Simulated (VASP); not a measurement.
A VASP calculation is set up with these files.

File KPOINTS:
```
Automatic mesh
0
Gamma
7 7 7
0 0 0
```

File POSCAR:
```
LiCrO2
1
    1.4596350000     0.8427210000     4.7509070000
   -1.4596350000     0.8427210000     4.7509070000
    0.0000000000    -1.6854410000     4.7509070000
Li Cr O
1 1 2
Direct
  0.0000000000   0.0000000000   0.0000000000
  0.5000000000   0.5000000000   0.5000000000
  0.2418800000   0.2418800000   0.2418800000
  0.7581200000   0.7581200000   0.7581200000
```

### INCAR
```
SYSTEM = LiCrO2
PREC = Accurate
ENCUT = 520
EDIFF = 1E-6
NELM = 100
ALGO = Normal
LREAL = .FALSE.
LASPH = .TRUE.
ISMEAR = 0
SIGMA = 0.05
GGA = PE
LMAXMIX = 4
ISPIN = 2
LORBIT = 10
LWAVE = .FALSE.
LCHARG = .FALSE.
ISIF = 2
ICHARG = 11
```

POTCAR, in this order: Li_sv Cr_pv O (PBE.64 set). Program: vasp_std. The INCAR's line for the spin-polarised start is left out here.

The resulting files:

standard output:
```
 POSCAR found type information on POSCAR LiCrO
 POSCAR found :  3 types and       4 ions
 Reading from existing POTCAR
 Reading from existing POTCAR
 LDA part: xc-table for (Slater+PW92), standard interpolation
 WARNING: stress and forces are not correct
 POSCAR, INCAR and KPOINTS ok, starting setup
 WAVECAR not read
 WARNING: CHGCAR is incomplete

 -----------------------------------------------------------------------------
|                                                                             |
|     EEEEEEE  RRRRRR   RRRRRR   OOOOOOO  RRRRRR      ###     ###     ###     |
|     E        R     R  R     R  O     O  R     R     ###     ###     ###     |
|     E        R     R  R     R  O     O  R     R     ###     ###     ###     |
|     EEEEE    RRRRRR   RRRRRR   O     O  RRRRRR       #       #       #      |
|     E        R   R    R   R    O     O  R   R                               |
|     E        R    R   R    R   O     O  R    R      ###     ###     ###     |
|     EEEEEEE  R     R  R     R  OOOOOOO  R     R     ###     ###     ###     |
|                                                                             |
|     ICHARG>10                                                               |
|                                                                             |
|       ---->  I REFUSE TO CONTINUE WITH THIS SICK JOB ... BYE!!! <----       |
|                                                                             |
 -----------------------------------------------------------------------------
```

Read the log: what went wrong, and how is it fixed?

The cause: ICHARG = 11 asks for a fixed density, but there is no CHGCAR. VASP stops with an error: ERROR: charge density could not be read from file CHGCAR for ICHARG>10 ----> I REFUSE TO CONTINUE WITH THIS SICK JOB ... BYE!!! <---- To mend it, run self-consistently first and keep its CHGCAR, or remove ICHARG. The plain static run on this cell (PBE GGA, plane waves, VASP's PBE PAW potentials (set 64)) converges, and its OSZICAR ends with
```
   1 F= -.29591988E+02 E0= -.29591988E+02  d E =-.853627E-15  mag=     3.0000
```

The structure comes from a computed database's LiCrO2 entry (R-3m); how it stands against other phases isn't given here. The cell was not relaxed at this level.
